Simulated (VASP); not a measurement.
Calculation: LDA (Ceperley-Alder, Perdew-Zunger), VASP's LDA PAW potentials (set 64) (plane waves; VASP).

A VASP calculation is set up with these files.

KPOINTS:
```
Automatic mesh
0
Gamma
7 7 7
0 0 0
```

File POSCAR:
```
MnSi
1
    4.3703453487     0.0000000000     0.0000000000
    0.0000000000     4.3703453487     0.0000000000
    0.0000000000     0.0000000000     4.3703453487
Mn Si
4 4
Direct
  0.8614754443   0.6385245557   0.3614754443
  0.3614754443   0.8614754443   0.6385245557
  0.1385245557   0.1385245557   0.1385245557
  0.6385245557   0.3614754443   0.8614754443
  0.1542026297   0.3457973703   0.6542026297
  0.6542026297   0.1542026297   0.3457973703
  0.8457973703   0.8457973703   0.8457973703
  0.3457973703   0.6542026297   0.1542026297
```

**INCAR**
```
SYSTEM = MnSi
PREC = Accurate; ENCUT = 500; LREAL = .FALSE.
LASPH = .TRUE.
EDIFF = 1E-6; NELM = 100; ALGO = Normal
LMAXMIX = 4
ISMEAR = 1; SIGMA = 0.1
MAGMOM = 0.6 0.6 0.6 0.6 -0.0 -0.0 -0.0 -0.0
ISPIN = 2
IBRION = 2; NSW = 40; ISIF = 3
EDIFFG = -0.02; PSTRESS = 200
LWAVE = .FALSE.; LCHARG = .FALSE.; LORBIT = 10
```

POTCAR, in this order: Mn_pv Si (LDA.64 set). Program: vasp_std.

Output of the run:

**OSZICAR**
```
       N       E                     dE             d eps       ncg     rms          rms(c)
DAV:   1     0.804061289426E+03    0.80406E+03   -0.35646E+04  3944   0.196E+03
DAV:   2    -0.738237783259E+01   -0.81144E+03   -0.79122E+03  3936   0.579E+02
DAV:   3    -0.753114092943E+02   -0.67929E+02   -0.65811E+02  4653   0.170E+02
DAV:   4    -0.774802189130E+02   -0.21688E+01   -0.21430E+01  4660   0.305E+01
DAV:   5    -0.775260986185E+02   -0.45880E-01   -0.45838E-01  4640   0.480E+00    0.391E+01
DAV:   6    -0.770738389289E+02    0.45226E+00   -0.20006E+02  4937   0.994E+01    0.256E+01
DAV:   7    -0.688751802477E+02    0.81987E+01   -0.72818E+01  4342   0.609E+01    0.973E+00
DAV:   8    -0.687284323467E+02    0.14675E+00   -0.30815E+00  4286   0.973E+00    0.243E+00
DAV:   9    -0.686768254972E+02    0.51607E-01   -0.24236E-01  4968   0.320E+00    0.971E-01
DAV:  10    -0.686725973911E+02    0.42281E-02   -0.68610E-03  4552   0.659E-01    0.552E-01
DAV:  11    -0.686713553642E+02    0.12420E-02   -0.26341E-03  4673   0.301E-01    0.172E-01
DAV:  12    -0.686717341389E+02   -0.37877E-03   -0.67823E-04  5358   0.170E-01    0.142E-01
DAV:  13    -0.686720238012E+02   -0.28966E-03   -0.50422E-04  5090   0.140E-01    0.978E-02
DAV:  14    -0.686722603076E+02   -0.23651E-03   -0.19571E-03  5214   0.285E-01    0.487E-02
DAV:  15    -0.686722685656E+02   -0.82580E-05   -0.13805E-04  4569   0.970E-02    0.235E-02
DAV:  16    -0.686722711780E+02   -0.26123E-05   -0.17946E-05  4549   0.320E-02    0.130E-02
DAV:  17    -0.686722709314E+02    0.24653E-06   -0.22007E-06  2718   0.116E-02
   1 F= -.58252296E+02 E0= -.58252738E+02  d E =-.582523E+02  mag=     1.7844
       N       E                     dE             d eps       ncg     rms          rms(c)
DAV:   1    -0.800782528270E+02   -0.11406E+02   -0.20403E+02  3968   0.138E+02    0.405E+01
DAV:   2    -0.750307984143E+02    0.50475E+01   -0.21622E+02  4151   0.113E+02    0.259E+01
DAV:   3    -0.677526605945E+02    0.72781E+01   -0.59133E+01  4062   0.592E+01    0.654E+00
DAV:   4    -0.675697682489E+02    0.18289E+00   -0.23901E+00  4066   0.952E+00    0.359E+00
DAV:   5    -0.674909037045E+02    0.78865E-01   -0.18633E-01  4619   0.329E+00    0.231E+00
DAV:   6    -0.674637104509E+02    0.27193E-01   -0.43428E-02  4642   0.125E+00    0.647E-01
DAV:   7    -0.674640333926E+02   -0.32294E-03   -0.16940E-03  4792   0.225E-01    0.340E-01
DAV:   8    -0.674643871747E+02   -0.35378E-03   -0.15995E-03  4929   0.233E-01    0.125E-01
DAV:   9    -0.674646527003E+02   -0.26553E-03   -0.59392E-04  5248   0.156E-01    0.104E-01
DAV:  10    -0.674647336256E+02   -0.80925E-04   -0.15385E-04  5318   0.799E-02    0.775E-02
DAV:  11    -0.674647871636E+02   -0.53538E-04   -0.28005E-04  4834   0.994E-02    0.331E-02
DAV:  12    -0.674647957797E+02   -0.86161E-05   -0.41511E-05  4785   0.429E-02    0.255E-02
DAV:  13    -0.674647955561E+02    0.22362E-06   -0.11209E-05  3549   0.189E-02    0.446E-03
DAV:  14    -0.674647956402E+02   -0.84056E-07   -0.74048E-07  2120   0.688E-03
   2 F= -.57990579E+02 E0= -.57991076E+02  d E =0.261717E+00  mag=     0.0006
       N       E                     dE             d eps       ncg     rms          rms(c)
DAV:   1    -0.749206940055E+02   -0.74559E+01   -0.96457E+01  3998   0.101E+02    0.251E+01
DAV:   2    -0.757924815864E+02   -0.87179E+00   -0.16838E+02  4508   0.928E+01    0.242E+01
DAV:   3    -0.685140913883E+02    0.72784E+01   -0.40157E+01  4508   0.456E+01    0.357E+00
DAV:   4    -0.684831345934E+02    0.30957E-01   -0.16570E+00  4673   0.662E+00    0.305E+00
DAV:   5    -0.684411351271E+02    0.41999E-01   -0.18383E-01  4272   0.334E+00    0.725E-01
DAV:   6    -0.684309953355E+02    0.10140E-01   -0.49881E-02  4614   0.162E+00    0.189E-01
DAV:   7    -0.684312011125E+02   -0.20578E-03   -0.15077E-03  4784   0.295E-01    0.916E-02
DAV:   8    -0.684311906751E+02    0.10437E-04   -0.44234E-04  4849   0.162E-01    0.301E-02
DAV:   9    -0.684311824593E+02    0.82157E-05   -0.55853E-05  4504   0.620E-02    0.107E-02
DAV:  10    -0.684311824445E+02    0.14797E-07   -0.12684E-06  2622   0.734E-03
   3 F= -.58336957E+02 E0= -.58337316E+02  d E =-.846615E-01  mag=     0.0002
       N       E                     dE             d eps       ncg     rms          rms(c)
DAV:   1    -0.684222520757E+02    0.89304E-02   -0.27335E-02  4009   0.164E+00    0.426E-01
DAV:   2    -0.684221116456E+02    0.14043E-03   -0.37990E-02  4421   0.145E+00    0.359E-01
DAV:   3    -0.684205073709E+02    0.16043E-02   -0.97820E-03  4424   0.748E-01    0.475E-02
DAV:   4    -0.684205038259E+02    0.35450E-05   -0.48755E-04  4294   0.902E-02    0.333E-02
DAV:   5    -0.684204903159E+02    0.13510E-04   -0.42768E-05  4460   0.482E-02    0.151E-02
DAV:   6    -0.684204888544E+02    0.14615E-05   -0.75001E-06  4415   0.135E-02    0.357E-03
DAV:   7    -0.684204887630E+02    0.91421E-07   -0.50123E-07  2082   0.371E-03
   4 F= -.58337081E+02 E0= -.58337443E+02  d E =-.847856E-01  mag=     0.0001
       N       E                     dE             d eps       ncg     rms          rms(c)
DAV:   1    -0.684144793456E+02    0.60095E-02   -0.10338E-02  3988   0.101E+00    0.263E-01
DAV:   2    -0.684144257714E+02    0.53574E-04   -0.14409E-02  4418   0.890E-01    0.221E-01
DAV:   3    -0.684138174590E+02    0.60831E-03   -0.37080E-03  4419   0.460E-01    0.296E-02
DAV:   4    -0.684138162294E+02    0.12297E-05   -0.18513E-04  4280   0.557E-02    0.206E-02
DAV:   5    -0.684138110333E+02    0.51961E-05   -0.16669E-05  4115   0.301E-02    0.911E-03
DAV:   6    -0.684138104784E+02    0.55491E-06   -0.25864E-06  2750   0.844E-03
   5 F= -.58337059E+02 E0= -.58337423E+02  d E =-.847637E-01  mag=     0.0001
       N       E                     dE             d eps       ncg     rms          rms(c)
DAV:   1    -0.683827691495E+02    0.31042E-01   -0.13372E+00  5152   0.265E+01    0.438E-01
DAV:   2    -0.684074594481E+02   -0.24690E-01   -0.25745E-01  3952   0.367E+00    0.218E-01
DAV:   3    -0.684078228610E+02   -0.36341E-03   -0.68926E-03  5190   0.695E-01    0.154E-01
DAV:   4    -0.684077090690E+02    0.11379E-03   -0.45269E-04  4848   0.194E-01    0.847E-02
DAV:   5    -0.684076624033E+02    0.46666E-04   -0.17942E-04  4806   0.137E-01    0.287E-02
DAV:   6    -0.684076585550E+02    0.38483E-05   -0.44893E-05  4708   0.551E-02    0.135E-02
DAV:   7    -0.684076583296E+02    0.22540E-06   -0.37204E-06  3972   0.176E-02
   6 F= -.58339747E+02 E0= -.58340116E+02  d E =-.268741E-02  mag=     0.0001
```

File OUTCAR:
```
------------------------ aborting loop because EDIFF is reached ----------------------------------------
  FORCE on cell =-STRESS in cart. coord.  units (eV):
  Direction    XX          YY          ZZ          XY          YZ          ZX
  --------------------------------------------------------------------------------------
  Total       10.1917975     10.1917975     10.1917975     -0.0000000      0.0000000      0.0000000
  in kB      202.4610088    202.4610088    202.4610088     -0.0000000      0.0000000      0.0000000
  external PRESSURE =       2.4610088 kB  Pullay stress =     200.0000000 kB
  volume of cell :       80.65
      direct lattice vectors                 reciprocal lattice vectors
     4.320559508 -0.000000000  0.000000000     0.231451505  0.000000000  0.000000000
    -0.000000000  4.320559508 -0.000000000     0.000000000  0.231451505  0.000000000
    -0.000000000 -0.000000000  4.320559508    -0.000000000  0.000000000  0.231451505
 POSITION                                       TOTAL-FORCE (eV/Angst)
 -----------------------------------------------------------------------------------
      3.71794      2.76290      1.55766        -0.009148      0.009148     -0.009148
      1.55766      3.71794      2.76290        -0.009148     -0.009148      0.009148
      0.60262      0.60262      0.60262         0.009148      0.009148      0.009148
      2.76290      1.55766      3.71794         0.009148     -0.009148     -0.009148
      0.66488      1.49539      2.82516        -0.011237      0.011237     -0.011237
      2.82516      0.66488      1.49539        -0.011237     -0.011237      0.011237
      3.65567      3.65567      3.65567         0.011237      0.011237      0.011237
      1.49539      2.82516      0.66488         0.011237     -0.011237     -0.011237
 -----------------------------------------------------------------------------------
    total drift:                               -0.000000     -0.000002      0.000000
  FREE ENERGIE OF THE ION-ELECTRON SYSTEM (eV)
  ---------------------------------------------------
  free  energy   TOTEN  =       -68.4076583296 eV

  energy  without entropy=      -68.4087648569  energy(sigma->0) =      -68.40802717
  enthalpy is  TOTEN    =       -58.3397468905 eV   P V=       10.0679114391

 total charge

# of ion       s       p       d       tot
------------------------------------------
    1        0.383   6.478   5.478  12.340
    2        0.383   6.478   5.478  12.340
    3        0.383   6.478   5.478  12.340
    4        0.383   6.478   5.478  12.340
    5        0.756   1.003   0.000   1.759
    6        0.756   1.003   0.000   1.759
    7        0.756   1.003   0.000   1.759
    8        0.756   1.003   0.000   1.759
--------------------------------------------------
tot          4.556  29.925  21.913  56.393

 magnetization (x)

# of ion       s       p       d       tot
------------------------------------------
    1       -0.000   0.000   0.000   0.000
    2       -0.000   0.000   0.000   0.000
    3       -0.000   0.000   0.000   0.000
    4       -0.000   0.000   0.000   0.000
    5       -0.000  -0.000   0.000  -0.000
    6       -0.000  -0.000   0.000  -0.000
    7       -0.000  -0.000   0.000  -0.000
    8       -0.000  -0.000   0.000  -0.000
--------------------------------------------------
tot         -0.000  -0.000   0.000   0.000

 reached required accuracy - stopping structural energy minimisation
```
(Selected blocks of OUTCAR.)

File CONTCAR:
```
MnSi
   1.00000000000000
     4.3205595079484240   -0.0000000000000000    0.0000000000000000
    -0.0000000000000000    4.3205595079484240   -0.0000000000000000
    -0.0000000000000000   -0.0000000000000000    4.3205595079484240
  Mn              Si
     4     4
Direct
     0.8605234989772782    0.6394765010227218    0.3605234989772782
     0.3605234989772782    0.8605234989772782    0.6394765010227218
     0.1394765010227217    0.1394765010227217    0.1394765010227217
     0.6394765010227218    0.3605234989772782    0.8605234989772782
     0.1538885899800594    0.3461114100199407    0.6538885899800594
     0.6538885899800594    0.1538885899800594    0.3461114100199407
     0.8461114100199406    0.8461114100199406    0.8461114100199406
     0.3461114100199407    0.6538885899800594    0.1538885899800594
```

Energy and stress use the plane-wave basis of the starting cell. The moments were started parallel, and other spin orders were not tried in this run. The moment vanished at the second step, in a trial cell squeezed to 75.9 Å³, well below the final volume, and was not set again afterwards. So the run doesn't rule out a magnetic state at the final volume.

The compound is MnSi in the B20 structure. This run relaxes it under an external pressure of 20 GPa. Symmetry was kept, so distortions that lower it aren't found.
